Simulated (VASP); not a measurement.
OSZICAR of a VASP run on PtTe2 (1T layered):

File OSZICAR:
```
       N       E                     dE             d eps       ncg     rms          rms(c)
DAV:   1     0.925042540541E+02    0.92504E+02   -0.81928E+03  4018   0.101E+03
DAV:   2    -0.132177509267E+02   -0.10572E+03   -0.10334E+03  5106   0.199E+02
DAV:   3    -0.167789080223E+02   -0.35612E+01   -0.35167E+01  4749   0.401E+01
DAV:   4    -0.168266470932E+02   -0.47739E-01   -0.47733E-01  5544   0.501E+00
DAV:   5    -0.168271282600E+02   -0.48117E-03   -0.48116E-03  4840   0.384E-01    0.145E+01
RMM:   6    -0.164926934965E+02    0.33443E+00   -0.17407E+00  3930   0.883E+00    0.886E+00
RMM:   7    -0.163846484093E+02    0.10805E+00   -0.30504E-01  3930   0.365E+00    0.433E+00
RMM:   8    -0.163512958246E+02    0.33353E-01   -0.77748E-02  3930   0.216E+00    0.378E-01
RMM:   9    -0.163512448770E+02    0.50948E-04   -0.99377E-03  3955   0.665E-01    0.262E-01
RMM:  10    -0.163512136751E+02    0.31202E-04   -0.22169E-03  3958   0.391E-01    0.103E-01
RMM:  11    -0.163511374069E+02    0.76268E-04   -0.54244E-04  3944   0.172E-01    0.186E-02
RMM:  12    -0.163511382984E+02   -0.89147E-06   -0.91282E-05  3674   0.663E-02
   1 F= -.16351138E+02 E0= -.16351078E+02  d E =-.163511E+02
       N       E                     dE             d eps       ncg     rms          rms(c)
DAV:   1    -0.163766325336E+02   -0.25495E-01   -0.94936E-01  3972   0.562E+00    0.577E-01
RMM:   2    -0.163783997190E+02   -0.17672E-02   -0.27684E-02  3930   0.110E+00    0.252E-01
RMM:   3    -0.163785409919E+02   -0.14127E-03   -0.29132E-03  3934   0.440E-01    0.160E-01
RMM:   4    -0.163785601020E+02   -0.19110E-04   -0.60927E-04  3969   0.195E-01    0.937E-02
RMM:   5    -0.163785654863E+02   -0.53843E-05   -0.14298E-04  3844   0.947E-02    0.316E-02
RMM:   6    -0.163785672982E+02   -0.18119E-05   -0.32045E-05  2885   0.439E-02
   2 F= -.16378567E+02 E0= -.16378507E+02  d E =-.274290E-01
       N       E                     dE             d eps       ncg     rms          rms(c)
DAV:   1    -0.163830553302E+02   -0.44898E-02   -0.43059E-01  4098   0.378E+00    0.361E-01
RMM:   2    -0.163838667412E+02   -0.81141E-03   -0.12769E-02  3930   0.746E-01    0.161E-01
RMM:   3    -0.163839230753E+02   -0.56334E-04   -0.13277E-03  3935   0.301E-01    0.108E-01
RMM:   4    -0.163839311967E+02   -0.81214E-05   -0.26726E-04  3943   0.132E-01    0.641E-02
RMM:   5    -0.163839339731E+02   -0.27765E-05   -0.65833E-05  3387   0.645E-02
   3 F= -.16383934E+02 E0= -.16383855E+02  d E =-.327957E-01
```

Q: Which electronic solver shows in the log?

A: It is blocked Davidson (ALGO = Normal, or the opening steps of other solvers) and then RMM-DIIS (ALGO = Fast or VeryFast). The INCAR had ALGO = Fast.

Q: Can the final energy be trusted as converged?

A: Self-consistency was reached. It stopped with EDIFF = 1E-5, NELM = 100, NSW = 20 and EDIFFG = -0.03 after 3 ionic steps (LDA (Ceperley-Alder, Perdew-Zunger), plane waves, VASP's LDA PAW potentials (set 64)).

The compound is PtTe2 in the 1T layered structure. This run relaxes the ions in a fixed cell. Symmetry was kept, so distortions that lower it aren't found.
